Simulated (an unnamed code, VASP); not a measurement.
**Cross-check of C (C/Pd(100)) between VASP and the unnamed code**

Wanted: the spread between two codes on one cell, functional and k mesh. The cell is taken from a series of runs on this material, whose earlier steps may have relaxed, scaled, displaced or heated it; both programs get it as it stands.

Method: plane waves, with VASP 6.6.1 beside it; PBE with D3(BJ), in the unnamed code.

## (1) The structure

The cell holds 1 atom: 1 C. Its edges and angles: a = 5.501 Å, b = 5.501 Å, c = 24.770 Å, α = 90.0°, β = 90.0°, γ = 90.0°. Vacuum lies along c.

## (2) the unnamed code: single point, PBE with D3(BJ)

The unnamed code runs on its default PAW (the set named soft_2) files.

With cell and atoms fixed, the geometry can't cause a difference; cores, projectors, grids and the points listed under the comparison can.

Contents of input.yaml:

```yaml
crystal:
  lattice:
    - [5.5012907576, 0.0, 0.0]
    - [0.0, 5.5012907576, 0.0]
    - [0.0, 0.0, 24.7697622421]
  atoms:
    - { symbol: C, position: [0.25, 0.25, 0.6030761509], spin: 1.0 }
magnetization:
  spin_polarized: true
kpoints:
  mp_grid: { grid: [6, 6, 1] }
hamiltonian:
  xc: pbe
  dispersion: d3bj
scf:
  occupations: { method: fermi_dirac, width: 0.1 }
  convergence: { dr2_threshold: 1.0e-08 }
efield:
  axis: 3
  dipole_correction: true
  ramp_position: 0.97
  ramp_width: 0.06
output:
  write_potential: true
  write_density: true
  volumetric_format: npy
```

The run is started by

```console
dft run input.yaml --threads 4 --pin off --max-ram 12288MiB --backend cpu --events-out ev --progress --plain --runs-dir out
```

Numbers of over 12 decimals in the logs are rounded to 6 here.

What it wrote:

```text
Engine: dft, aarch64-unknown-linux-gnu
Pseudopotentials: kind: paw
Pseudopotential: C, paw, valence charge 4, recommended cutoff 420 eV (normal), C.paw
Functional definition: PBE
  parameter kappa = 0.804
  parameter beta = 0.066725
  exchange = pbe_x(kappa = kappa, mu = beta*pi^2/3)
  correlation = pbe_c(beta = beta)
Crystal: 1 atoms, lattice volume = 749.637 Å³
Basis set: ecut = 420 eV, 14599 PW (Γ)
Bands: 7, of which v1, the nominal top of the filled ones, is band 2 counted from 1 (1 counted from 0)
Symmetry: 8 space group operations
k-points: 10 of 36
Non-local potential: C, projectors of the file, l = 0: 2, l = 1: 2, l = 2: 1
PAW form: soft (Blöchl's): semilocal exchange-correlation on the pseudo side does not see the compensation charge
PAW one-centre angular grid: C, 110 points (default); XC on 64 Gauss nodes
Initial density: superposition of atomic densities (neutral atoms: chi_scale 0, normalization atom)
Starting moments: Σ|m| = 1 μB on 1 of 1 site
Initial wavefunctions: pseudopotential atomic-orbital guess
Functional: x = pbe(κ = 0.804, μ = 0.219515), c = pbe(β = 0.066725)
iter 1 solved again at ethr=1.11e-4 eV; its pass at ethr=3.10e-3 eV (dr2=4.43e-3 eV) is discarded
SCF iter   1: F=—  HF=-242.836397 eV  |F-HF|=—  |Δ(HF+E_count)|=         —  Δρ=7.39e-3 (↑7.39e-3 ↓6.80e-3)  dr2=4.60e-3  dr2_m=3.46e-1  M=2.000 μB ∫|m|=2.000 μB  β_m=1.00  ethr=1.11e-4  p=0.000 e·Å  D=1.52e-10 V/Å  ΔV_dip=-0.00 eV  dr2_dipole=3.04e-12  V_vac-E_F(+/−)=5.80/5.80 eV  ⟨swp⟩=1.0  Hψ=1378  notcnv=0
efield: sawtooth ramp at fractional position 0.9700 (set: `efield.ramp_position`, or a place that a band, a saddle search or an elastic batch's reference lends), width 0.0600; the density the first Hamiltonian is built on has a dipole p = 0.000 e·Å; the dipole correction subtracts the counter field D = 1.52e-10 V/Å, which shifts the + side's vacuum level by -0.00 eV against the − side's; the planar-averaged density in the ramp window peaks in size at 1.1e-8 e/Å³
preconditioner: auto → none  [insulator: Δε(μ)=1.096 eV  Ē_g=4.665 eV  σ=0.100 eV  W_gap=0.53  n_scr=8 (ndim 8)  ℏωp=1.9 eV  f_vac=0.854  D(μ)=6.52/eV (n_scr^D=28)  ε∞_Penn≈1.2]
SCF iter   2: F=—  HF=-243.080850 eV  |F-HF|=—  |Δ(HF+E_count)|=   2.44e-1  Δρ=8.86e-4 (↑8.86e-4 ↓1.72e-4)  dr2=5.85e-3  dr2_m=1.89e-3  M=2.000 μB ∫|m|=2.000 μB  β_m=1.00  ethr=1.11e-4  p=0.000 e·Å  D=3.64e-7 V/Å  ΔV_dip=-0.00 eV  dr2_dipole=4.16e-13  V_vac-E_F(+/−)=6.18/6.18 eV  ⟨swp⟩=2.5  Hψ=284  notcnv=0  κ⁻¹=1.0e0(r=1)
SCF iter   3: F=—  HF=-243.132419 eV  |F-HF|=—  |Δ(HF+E_count)|=   5.16e-2  Δρ=1.74e-3 (↑1.74e-3 ↓4.83e-4)  dr2=4.94e-2  dr2_m=2.77e-3  M=2.000 μB ∫|m|=2.000 μB  β_m=1.00  ethr=1.11e-4  p=0.000 e·Å  D=8.12e-7 V/Å  ΔV_dip=-0.00 eV  dr2_dipole=4.20e-12  V_vac-E_F(+/−)=6.47/6.47 eV  ⟨swp⟩=2.0  Hψ=242  notcnv=0  κ⁻¹=4.8e-4(r=2)
SCF iter   4: F=—  HF=-243.130910 eV  |F-HF|=—  |Δ(HF+E_count)|=   1.51e-3  Δρ=6.05e-4 (↑6.05e-4 ↓2.58e-4)  dr2=7.05e-3  dr2_m=2.50e-4  M=2.000 μB ∫|m|=2.000 μB  β_m=1.00  ethr=1.11e-4  p=0.000 e·Å  D=3.52e-7 V/Å  ΔV_dip=-0.00 eV  dr2_dipole=3.96e-13  V_vac-E_F(+/−)=6.19/6.19 eV  ⟨swp⟩=2.0  Hψ=261  notcnv=0  κ⁻¹=2.3e-4(r=3)
SCF iter   5: F=—  HF=-243.138338 eV  |F-HF|=—  |Δ(HF+E_count)|=   7.43e-3  Δρ=4.80e-4 (↑4.80e-4 ↓1.91e-4)  dr2=4.15e-3  dr2_m=1.59e-4  M=2.000 μB ∫|m|=2.000 μB  β_m=1.00  ethr=1.11e-4  p=0.000 e·Å  D=2.99e-7 V/Å  ΔV_dip=-0.00 eV  dr2_dipole=9.10e-13  V_vac-E_F(+/−)=6.16/6.16 eV  ⟨swp⟩=1.0  Hψ=140  notcnv=0  κ⁻¹=2.4e-6(r=4)
SCF iter   6: F=—  HF=-243.141279 eV  |F-HF|=—  |Δ(HF+E_count)|=   2.94e-3  Δρ=5.20e-4 (↑5.20e-4 ↓1.47e-4)  dr2=2.18e-3  dr2_m=2.63e-4  M=2.000 μB ∫|m|=2.000 μB  β_m=1.00  ethr=1.04e-4  p=0.000 e·Å  D=1.29e-6 V/Å  ΔV_dip=-0.00 eV  dr2_dipole=6.67e-12  V_vac-E_F(+/−)=6.10/6.10 eV  ⟨swp⟩=1.5  Hψ=180  notcnv=0  κ⁻¹=1.4e-7(r=5)
SCF iter   7: F=—  HF=-243.142428 eV  |F-HF|=—  |Δ(HF+E_count)|=   1.15e-3  Δρ=1.17e-4 (↑1.17e-4 ↓6.02e-5)  dr2=1.73e-4  dr2_m=8.25e-6  M=2.000 μB ∫|m|=2.000 μB  β_m=1.00  ethr=5.44e-5  p=-0.000 e·Å  D=-6.17e-7 V/Å  ΔV_dip=0.00 eV  dr2_dipole=9.37e-13  V_vac-E_F(+/−)=6.06/6.06 eV  ⟨swp⟩=2.0  Hψ=190  notcnv=0  κ⁻¹=1.1e-7(r=6)
SCF iter   8: F=—  HF=-243.143250 eV  |F-HF|=—  |Δ(HF+E_count)|=   8.22e-4  Δρ=3.75e-5 (↑3.75e-5 ↓2.03e-5)  dr2=4.71e-6  dr2_m=5.09e-6  M=2.000 μB ∫|m|=2.000 μB  β_m=1.20  ethr=4.33e-6  p=-0.000 e·Å  D=-7.56e-7 V/Å  ΔV_dip=0.00 eV  dr2_dipole=2.59e-12  V_vac-E_F(+/−)=6.04/6.04 eV  ⟨swp⟩=1.5  Hψ=188  notcnv=0
Mixer restart at iter 8: flushing history
spin-set hold released at iteration 8 (site moments contracting): the magnetisation degrees of freedom join the quasi-Newton model from the next iteration; the mixer history was flushed
[...]
SCF iter  17: F=—  HF=-243.143666 eV  |F-HF|=—  |Δ(HF+E_count)|=   7.16e-6  Δρ=4.37e-4 (↑4.37e-4 ↓2.18e-4)  dr2=1.46e-3  dr2_m=8.83e-5  M=2.000 μB ∫|m|=2.000 μB  β_m=1.20  ethr=1.18e-7  p=0.000 e·Å  D=2.56e-7 V/Å  ΔV_dip=-0.00 eV  dr2_dipole=1.14e-13  V_vac-E_F(+/−)=6.03/6.03 eV  ⟨swp⟩=1.5  Hψ=198  notcnv=0  κ⁻¹=1.9e-4(r=2)
SCF iter  18: F=—  HF=-243.143633 eV  |F-HF|=—  |Δ(HF+E_count)|=   3.33e-5  Δρ=4.24e-4 (↑4.24e-4 ↓2.18e-4)  dr2=1.40e-3  dr2_m=7.81e-5  M=2.000 μB ∫|m|=2.000 μB  β_m=1.20  ethr=1.18e-7  p=0.000 e·Å  D=1.12e-7 V/Å  ΔV_dip=-0.00 eV  dr2_dipole=4.92e-17  V_vac-E_F(+/−)=6.03/6.03 eV  ⟨swp⟩=1.5  Hψ=150  notcnv=0  κ⁻¹=1.8e-4(r=3)
SCF iter  19: F=—  HF=-243.143486 eV  |F-HF|=—  |Δ(HF+E_count)|=   1.47e-4  Δρ=4.35e-4 (↑4.35e-4 ↓3.51e-5)  dr2=5.83e-4  dr2_m=3.76e-4  M=2.000 μB ∫|m|=2.000 μB  β_m=1.20  ethr=1.18e-7  p=-0.000 e·Å  D=-5.74e-7 V/Å  ΔV_dip=0.00 eV  dr2_dipole=1.29e-12  V_vac-E_F(+/−)=6.02/6.02 eV  ⟨swp⟩=3.0  Hψ=249  notcnv=0  κ⁻¹=2.6e-6(r=4)
SCF iter  20: F=—  HF=-243.143986 eV  |F-HF|=—  |Δ(HF+E_count)|=   5.00e-4  Δρ=1.68e-5 (↑1.68e-5 ↓1.00e-5)  dr2=1.44e-6  dr2_m=8.09e-7  M=2.000 μB ∫|m|=2.000 μB  β_m=1.20  ethr=1.18e-7  p=0.000 e·Å  D=2.05e-6 V/Å  ΔV_dip=-0.00 eV  dr2_dipole=1.07e-11  V_vac-E_F(+/−)=6.04/6.04 eV  ⟨swp⟩=3.8  Hψ=294  notcnv=0  κ⁻¹=9.1e-7(r=5)
SCF iter  21: F=—  HF=-243.144046 eV  |F-HF|=—  |Δ(HF+E_count)|=   6.06e-5  Δρ=2.34e-6 (↑1.60e-6 ↓2.34e-6)  dr2=2.64e-8  dr2_m=1.55e-8  M=2.000 μB ∫|m|=2.000 μB  β_m=1.20  ethr=3.60e-8  p=0.000 e·Å  D=1.23e-6 V/Å  ΔV_dip=-0.00 eV  dr2_dipole=2.67e-12  V_vac-E_F(+/−)=6.04/6.04 eV  ⟨swp⟩=2.5  Hψ=208  notcnv=0  κ⁻¹=4.2e-7(r=6)
SCF iter  22: F=—  HF=-243.144067 eV  |F-HF|=—  |Δ(HF+E_count)|=   2.10e-5  Δρ=1.35e-6 (↑1.10e-6 ↓1.35e-6)  dr2=2.28e-8  dr2_m=1.09e-9  M=2.000 μB ∫|m|=2.000 μB  β_m=1.20  ethr=6.61e-10  p=0.000 e·Å  D=9.63e-7 V/Å  ΔV_dip=-0.00 eV  dr2_dipole=1.47e-12  V_vac-E_F(+/−)=6.04/6.04 eV  ⟨swp⟩=2.0  Hψ=206  notcnv=0  κ⁻¹=6.7e-8(r=7)
SCF iter  23: F=—  HF=-243.144086 eV  |F-HF|=—  |Δ(HF+E_count)|=   1.92e-5  Δρ=1.57e-6 (↑1.57e-6 ↓8.68e-7)  dr2=1.90e-8  dr2_m=4.06e-9  M=2.000 μB ∫|m|=2.000 μB  β_m=1.20  ethr=5.70e-10  p=0.000 e·Å  D=6.03e-7 V/Å  ΔV_dip=-0.00 eV  dr2_dipole=4.35e-13  V_vac-E_F(+/−)=6.04/6.04 eV  ⟨swp⟩=2.5  Hψ=200  notcnv=0  κ⁻¹=3.6e-8(r=8)
SCF iter  24: F=—  HF=-243.144094 eV  |F-HF|=—  |Δ(HF+E_count)|=   8.07e-6  Δρ=5.60e-7 (↑5.60e-7 ↓1.41e-7)  dr2=1.48e-9  dr2_m=5.22e-10  M=2.000 μB ∫|m|=2.000 μB  β_m=1.20  ethr=2.50e-10  p=0.000 e·Å  D=1.15e-7 V/Å  ΔV_dip=-0.00 eV  dr2_dipole=1.12e-14  V_vac-E_F(+/−)=6.04/6.04 eV  ⟨swp⟩=3.4  Hψ=735  notcnv=0  κ⁻¹=9.8e-9(r=8)
SCF iter  25: F=—  HF=-243.144094 eV  |F-HF|=—  |Δ(HF+E_count)|=   5.25e-8  Δρ=2.11e-7 (↑2.11e-7 ↓9.31e-8)  dr2=3.12e-10  dr2_m=6.53e-11  M=2.000 μB ∫|m|=2.000 μB  β_m=1.20  ethr=3.71e-11  p=0.000 e·Å  D=1.12e-7 V/Å  ΔV_dip=-0.00 eV  dr2_dipole=1.37e-14  V_vac-E_F(+/−)=6.04/6.04 eV  ⟨swp⟩=3.7  Hψ=580  notcnv=0  κ⁻¹=9.6e-9(r=8)
SCF iter  26: F=-243.144095 eV  HF=-243.144095 eV  |F-HF|=1.99e-10  |Δ(HF+E_count)|=   1.74e-7  Δρ=7.75e-8 (↑7.75e-8 ↓7.30e-9)  dr2=2.13e-11  dr2_m=1.04e-11  M=2.000 μB ∫|m|=2.000 μB  ethr=7.81e-12  p=0.000 e·Å  D=1.83e-7 V/Å  ΔV_dip=-0.00 eV  dr2_dipole=5.55e-17  V_vac-E_F(+/−)=6.04/6.04 eV  ⟨swp⟩=4.2  Hψ=573  notcnv=0
SCF 1 converged in 26 iterations: F = -243.144095 eV  dr2 = 2.13e-11
  greatest PAW one-centre occupation: 0.782 electrons in one spin orbital (limit 2), on the C atom at site 0 (counted from 0), in its partial waves of l = 0
at 4 of the mixer's solves, the last at iteration 14, it left a direction of its history that read negative out of its fit and stepped the other way along it
WARN: The output density's exchange-correlation potential varies sharply where the density is thin. Do not read a vacuum level from v_tot or v_xc, or from such a field of the output density. On a cell that repeats whose density bears no net charge and no dipole along the vacuum's axis use v_es (v_loc + v_h of the components); under efield.dipole_correction with no amplitude use v_es + v_field, which holds any externa [...]
this state was not tested for a lower state beside it, because the mixer in use, unlike msr1, does not test its closes by its own steps (another_mixer; see scf.mixing.algorithm and scf.lower_state_search)
SCF converged after 26 iterations
Magnetization: 2.0000 μB (3.0000 up, 1.0000 down)
Absolute magnetization: 2.0002 μB (∫|ρ↑−ρ↓|, with the PAW one-centre terms)
Spin contamination: 0.0014 ħ² per cell (⟨S²⟩ above its minimum at these occupations)
Per-site moments (μB) at R_I (Å): [(1.975345, 2.269282)]
Free energy (F): -243.144095 eV
Harris-Foulkes:  -243.144095 eV  (|F-HF|=1.99e-10)
Internal energy: -242.956158 eV  (E = F + TS)
E sigma→0 (E₀):  -243.050126 eV
Entropy (-TS):   -0.187937 eV (-187.937 meV/atom)
Fermi energy:    -5.880407 eV
Dipole field:    D = 0.000000 V/Å  (p = 0.000001 e·Å, saw-weighted, corrected)
Work function:   Φ+ = 6.0385 eV   Φ− = 6.0385 eV
Levels:          The Fermi level and band energies are counted from a zero that moves with the ramp; work functions are not
--- Per-component energies (eV) ---
  E_band       = -38.150785
  E_kinetic    = 73.807603
  E_local      = -361.654289  (includes V_loc(G=0)·N_el)
  E_nonlocal   = 29.507336
  E_hartree    = 138.269342
  E_xc         = -42.522248
  E_vxc        = -51.873707  (∫ρ·V_xc dr)
  E_paw        = -97.422644  (= ΣΔE_a)
  E_vpaw       = -4.476415  (= ΣTr[D̂ρ^β])
  E_aug_tail   = 0.000001  (compensation charges beyond the density's cutoff)
  E_efield     = 0.000000  (sawtooth field / dipole correction)
  E_vefield    = -0.000002  (∫n·V_field dr)
  E_ewald      = 17.061518
  E_disp       = -0.002778  (pairwise vdW)
  E_smearing   = -0.187937  (= −TS)
  E_closure    = -0.000000  (closes the sum)
  Σ components = -243.144095   (vs F -243.144095, Δ=0.00e0)
--- Band table (eV; the first three rows and the last of 20) ---
  k-point 0 ↑: bands = ["-14.5063", "-5.9666", "-5.9035", "-5.9035", "-0.8258", "0.0022", "0.2111"]
  k-point 1 ↑: bands = ["-14.5048", "-5.9629", "-5.9312", "-5.9011", "-0.6682", "0.1311", "0.3500"]
  k-point 2 ↑: bands = ["-14.5017", "-5.9850", "-5.9554", "-5.8963", "-0.2165", "0.5180", "0.7657"]
  k-point 9 ↓: bands = ["-11.7319", "-3.5485", "-3.5485", "-3.4263", "2.0004", "2.4693", "2.4693"]
```

Elapsed: 8 s, on 4 threads of Arm Neoverse V1, shared host; peak memory 0.83 GiB.

Reading the cycles: dr2 is the Hartree energy of the density residual (eV), the measure of convergence; HF is the Harris–Foulkes estimate of the energy, which meets the free energy F at convergence.

[end of part 1 of 2]

[Lines on the potential files, build, host, timing and source positions are cut from VASP's logs without a mark.]

[Logs are printed without paths, hosts, clocks, repeated set-up lines and the standing remarks that a program may print on its own settings, such as how far it seeks lower states.]

[Hosts, paths, dates, database ids (printed as entryN), source tags and the programs' standing remarks are cut or masked in the printed files.]

[VASP runs that did not converge can be left out without a line of their own.]
